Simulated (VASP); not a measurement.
These are PBEsol GGA, VASP's PBE PAW potentials (set 64) (plane waves; VASP) values and carry that method's errors.

The input files of a VASP run:

### KPOINTS
```
k-points along high-symmetry lines
15
Line-mode
Reciprocal
  0.000000   0.000000   0.000000 ! GAMMA
  0.000000   0.500000   0.000000 ! X

  0.000000   0.500000   0.000000 ! X
  0.500000   0.500000   0.000000 ! M

  0.500000   0.500000   0.000000 ! M
  0.000000   0.000000   0.000000 ! GAMMA

  0.000000   0.000000   0.000000 ! GAMMA
  0.500000   0.500000   0.500000 ! R

  0.500000   0.500000   0.500000 ! R
  0.000000   0.500000   0.000000 ! X

  0.500000   0.500000   0.500000 ! R
  0.500000   0.500000   0.000000 ! M
```

**POSCAR**
```
NbV3N4
1.0
  4.1716769191   0.0000000000   0.0000000000
  0.0000000000   4.1716769191   0.0000000000
  0.0000000000   0.0000000000   4.1716769191
V N Nb
3 4 1
Cartesian
  0.0000000000   0.0000000000   0.0000000000
  2.0858384596   2.0858384596   0.0000000000
  2.0858384596   0.0000000000   2.0858384596
  2.0858384596   2.0858384596   2.0858384596
  0.0000000000   0.0000000000   2.0858384596
  0.0000000000   2.0858384596   0.0000000000
  2.0858384596   0.0000000000   0.0000000000
  0.0000000000   2.0858384596   2.0858384596
```

**INCAR**
```
# general
SYSTEM  = NbV3N4
PREC    = Accurate
ENCUT   = 520
LREAL   = .FALSE.   # projection in real space or not
LASPH   = .TRUE.   # aspherical one-centre terms
ICHARG  = 11

# electronic loop
EDIFF   = 1E-7   # SCF stop (eV)
NELM    = 100   # most electronic steps
ALGO    = Normal   # blocked Davidson
LMAXMIX = 4

# smearing
ISMEAR  = 0
SIGMA   = 0.05

# functional
GGA     = PS   # PBEsol

# output
LWAVE   = .FALSE.
LCHARG  = .FALSE.
LORBIT  = 11
```

POTCAR, in this order: V_sv N Nb_sv (PBE.64 set). Program: vasp_std. Read from the step before: CHGCAR.

The run wrote:

**OSZICAR**
```
       N       E                     dE             d eps       ncg     rms          rms(c)
DAV:   1     0.975717849192E+03    0.97572E+03   -0.41280E+04  7748   0.193E+03
DAV:   2     0.203571291399E+02   -0.95536E+03   -0.93610E+03  7775   0.636E+02
DAV:   3    -0.748965597540E+02   -0.95254E+02   -0.91061E+02 12146   0.172E+02
DAV:   4    -0.821534153903E+02   -0.72569E+01   -0.68972E+01 10847   0.402E+01
DAV:   5    -0.825248124988E+02   -0.37140E+00   -0.36471E+00 12587   0.829E+00
DAV:   6    -0.825474909397E+02   -0.22678E-01   -0.22074E-01 11374   0.130E+00
DAV:   7    -0.825488130440E+02   -0.13221E-02   -0.12870E-02 11756   0.237E-01
DAV:   8    -0.825489685052E+02   -0.15546E-03   -0.15360E-03 11853   0.539E-02
DAV:   9    -0.825489906485E+02   -0.22143E-04   -0.21901E-04  9344   0.135E-02
DAV:  10    -0.825489927644E+02   -0.21158E-05   -0.21085E-05  6857   0.401E-03
DAV:  11    -0.825489930026E+02   -0.23821E-06   -0.23747E-06  6471   0.145E-03
DAV:  12    -0.825489930353E+02   -0.32702E-07   -0.33226E-07  6455   0.652E-04
   1 F= -.82548993E+02 E0= -.82544169E+02  d E =-.964711E-02
```

### OUTCAR
```
 val. band max:       12.7427081447   @ k =   0.4643   0.5000   0.0000

 cond. band min:      12.7470619794   @ k =   0.1429   0.5000   0.0000



 k-point     1 :       0.0000    0.0000    0.0000
  band No.  band energies     occupation
      1     -52.4612      2.00000
      2     -52.3962      2.00000
      3     -52.3962      2.00000
      4     -43.4121      2.00000
      5     -26.5900      2.00000
      6     -26.5900      2.00000
      7     -26.5900      2.00000
      8     -26.3869      2.00000
      9     -26.3869      2.00000
     10     -26.3869      2.00000
     11     -26.3154      2.00000
     12     -26.3154      2.00000
     13     -26.3154      2.00000
     14     -19.6933      2.00000
     15     -19.6933      2.00000
     16     -19.6933      2.00000
     17      -5.2689      2.00000
     18      -4.0428      2.00000
     19      -4.0428      2.00000
     20      -3.3541      2.00000
     21       6.1782      2.00000
     22       6.1782      2.00000
     23       6.1782      2.00000
     24       8.3616      2.00000
     25       8.3616      2.00000
     26       8.3616      2.00000
     27       8.5694      2.00000
     28       8.5694      2.00000
     29       8.5694      2.00000
     30       9.2072      2.00000
     31       9.2072      2.00000
     32       9.2072      2.00000
     33      10.0825      2.00000
     34      10.0825      2.00000
     35      10.0825      2.00000
     36      11.0072      2.00000
     37      11.0072      2.00000
     38      11.0072      2.00000
     39      12.1923      2.00000
     40      12.1923      2.00000
     41      13.0922      0.00000
     42      13.4665      0.00000
     43      13.4712      0.00000

 k-point     2 :       0.0000    0.0357    0.0000
  band No.  band energies     occupation
      1     -52.4610      2.00000
      2     -52.3964      2.00000
      3     -52.3962      2.00000
      4     -43.4121      2.00000
      5     -26.5895      2.00000
      6     -26.5895      2.00000
...
```

The density is held fixed in this step, so its total energy and stress have no physical meaning. The compound is a metal here: the "val. band max" and "cond. band min" lines only give the levels nearest to the Fermi level among the sampled k-points, and the small difference between them is no band gap.

The structure was generated: NbV3N4 was put into an ordered model structure (Pm-3m), which need not be its known phase. It was relaxed first. The run is not spin-polarised, so no magnetic state was tried.
